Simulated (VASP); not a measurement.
```xyz
2
Lattice="-0.0138 2.7518 2.7518 2.7518 -0.0138 2.7518 2.7381 2.7381 0.0000" Properties=species:S:1:pos:R:3 pbc="T T T"
Mg     0.0000     0.0000     0.0000
Se     2.7381     2.7381     2.7518
```

The numbers are results of PBE GGA, VASP's PBE PAW potentials (set 64) (plane waves; VASP), not measurements. Settings: 480 eV cut-off, 8×8×8 Γ-centred mesh, Gaussian smearing of 0.050 eV, potentials Mg Se.

**Question.** Estimate the energy per atom (σ→0).

**Answer.** 
| Property | Value |
|---|---|
| energy per atom (σ→0) | -3.745 eV/atom |

The compound is MgSe in the rock salt structure. This cell was strained or had an atom moved on purpose.
